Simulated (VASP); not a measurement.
Level of theory: PBEsol GGA, VASP's PBE PAW potentials (set 64) (plane waves; VASP 6.6.1).

The input files of a VASP run:

**INCAR**
```
# general
SYSTEM  = HfC
PREC    = Accurate
ENCUT   = 520   # plane-wave cut-off (eV)
LREAL   = .FALSE.
LASPH   = .TRUE.
ICHARG  = 11   # fixed density

# electronic loop
EDIFF   = 1E-7
NELM    = 100
ALGO    = Normal   # blocked Davidson
LMAXMIX = 6

# smearing
ISMEAR  = 0
SIGMA   = 0.05   # width (eV)

# functional
GGA     = PS   # PBEsol

# output
LWAVE   = .FALSE.
LCHARG  = .FALSE.
LORBIT  = 11
```

### KPOINTS
```
k-points along high-symmetry lines
10
Line-mode
Reciprocal
  0.000000   0.000000   0.000000 ! GAMMA
  0.500000   0.000000   0.000000 ! M

  0.500000   0.000000   0.000000 ! M
  0.333333   0.333333   0.000000 ! K

  0.333333   0.333333   0.000000 ! K
  0.000000   0.000000   0.000000 ! GAMMA

  0.000000   0.000000   0.000000 ! GAMMA
  0.000000   0.000000   0.500000 ! A

  0.000000   0.000000   0.500000 ! A
  0.500000   0.000000   0.500000 ! L

  0.500000   0.000000   0.500000 ! L
  0.333333   0.333333   0.500000 ! H

  0.333333   0.333333   0.500000 ! H
  0.000000   0.000000   0.500000 ! A

  0.500000   0.000000   0.500000 ! L
  0.500000   0.000000   0.000000 ! M

  0.333333   0.333333   0.500000 ! H
  0.333333   0.333333   0.000000 ! K
```

### POSCAR
```
HfC
1
    3.2300088200     0.0000000000    -0.0000000000
   -1.6150044100     2.7972698991    -0.0000000000
    0.0000000000     0.0000000000     5.7144925653
Hf C
2 2
Direct
  0.0000000000   0.0000000000   0.0000000000
  0.0000000000   0.0000000000   0.5000000000
  0.3333330000   0.6666670000   0.2500000000
  0.6666670000   0.3333330000   0.7500000000
```

POTCAR, in this order: Hf_pv C (PBE.64 set). Program: vasp_std. Read from the step before: CHGCAR.

The resulting files:

OUTCAR:
```
 ion  position               nearest neighbor table
   1  0.000  0.000  0.000-   3 2.35   4 2.35   4 2.35   3 2.35   4 2.35   3 2.35   2 2.86   2 2.86
  LATTYP: Found a hexagonal cell.
 ALAT       =     3.2300088200
 C/A-ratio  =     1.7691879136
 Subroutine PRICEL returns:
 Original cell was already a primitive cell.
 Subroutine GETGRP returns: Found 24 space group operations
The static configuration has the point symmetry D_3d.
 The point group associated with its full space group is D_6h.
The dynamic configuration has the point symmetry D_3d.
 Subroutine INISYM returns: Found 24 space group operations
   k-points           NKPTS =     90   k-points in BZ     NKDIM =     90   number of bands    NBANDS=     18
   number of dos      NEDOS =    301   number of ions     NIONS =      4
   total plane-waves  NPLWV =  27648
   dimension x,y,z NGX =    24 NGY =   24 NGZ =   48
   dimension x,y,z NGXF=    48 NGYF=   48 NGZF=   96
   ions per type =               2   2
   PREC   = accura    normal or accurate (medium, high low for compatibility)
   ISTART =      0    job   : 0-new  1-cont  2-samecut
   ICHARG =     11    charge: 1-file 2-atom 10-const
   ISPIN  =      1    spin polarized calculation?
   LNONCOLLINEAR =      F non collinear calculations
   LSORBIT =      F    spin-orbit coupling
   INIWAV =      1    electr: 0-lowe 1-rand  2-diag
...
```

**OSZICAR**
```
       N       E                     dE             d eps       ncg     rms          rms(c)
DAV:   1     0.923622330361E+02    0.92362E+02   -0.15707E+04  3240   0.150E+03
DAV:   2    -0.363704245286E+02   -0.12873E+03   -0.12531E+03  4256   0.323E+02
DAV:   3    -0.417378895642E+02   -0.53675E+01   -0.51925E+01  4214   0.467E+01
DAV:   4    -0.418254101567E+02   -0.87521E-01   -0.87088E-01  4272   0.590E+00
DAV:   5    -0.418264913300E+02   -0.10812E-02   -0.10807E-02  4224   0.556E-01
DAV:   6    -0.418265001459E+02   -0.88159E-05   -0.88153E-05  4354   0.642E-02
DAV:   7    -0.418265002965E+02   -0.15058E-06   -0.14957E-06  4258   0.714E-03
DAV:   8    -0.418265003006E+02   -0.40773E-08   -0.43619E-08  3612   0.104E-03
   1 F= -.41826500E+02 E0= -.41825524E+02  d E =-.195340E-02
```

File OUTCAR:
```
 val. band max:        5.8345470210   @ k =   0.0370   0.0370   0.0000

 cond. band min:       5.8695536010   @ k =   0.5000   0.0000   0.0000



 k-point     1 :       0.0000    0.0000    0.0000
  band No.  band energies     occupation
      1     -24.9470      2.00000
      2     -24.1391      2.00000
      3     -24.1391      2.00000
      4     -24.0139      2.00000
      5     -24.0139      2.00000
      6     -23.7569      2.00000
      7      -6.4830      2.00000
      8      -3.0794      2.00000
      9      -0.4496      2.00000
     10       3.1635      2.00000
     11       3.1635      2.00000
     12       4.2230      2.00000
     13       6.2993      0.00000
     14       6.9224      0.00000
     15       6.9224      0.00000
     16       7.5727      0.00000
     17       7.5745      0.00000
     18       7.6999      0.00000

 k-point     2 :       0.0556    0.0000    0.0000
  band No.  band energies     occupation
      1     -24.9426      2.00000
      2     -24.1589      2.00000
      3     -24.1435      2.00000
      4     -24.0312      2.00000
      5     -24.0177      2.00000
      6     -23.7547      2.00000
      7      -6.4139      2.00000
      8      -3.1209      2.00000
      9      -0.3590      2.00000
     10       3.1573      2.00000
     11       3.1899      2.00000
     12       4.2415      2.00000
     13       5.9306      0.01838
     14       6.4144      0.00000
     15       6.5501      0.00000
     16       7.7854      0.00000
     17       7.8659      0.00000
     18       8.0109      0.00000

 k-point     3 :       0.1111    0.0000    0.0000
  band No.  band energies     occupation
      1     -24.9302      2.00000
      2     -24.2155      2.00000
      3     -24.1560      2.00000
      4     -24.0806      2.00000
      5     -24.0287      2.00000
      6     -23.7484      2.00000
      7      -6.2117      2.00000
      8      -3.2368      2.00000
      9      -0.0950      2.00000
     10       3.1357      2.00000
...
```

This crystal is a metal: bands 13 to 15 are filled at some k-points and empty at others. The "val. band max" and "cond. band min" lines only give the levels on either side of the Fermi level at the sampled k-points, not the edges of a band gap.

The density is held fixed in this step, so its total energy and stress have no physical meaning. Unless said otherwise, spin-orbit coupling is left out, though it shifts the bands of the heavy elements here.

The structure was generated: HfC was put into the NiAs type type (P6_3/mmc), which need not be its known phase. It was relaxed first, which changed the volume by -33 %.
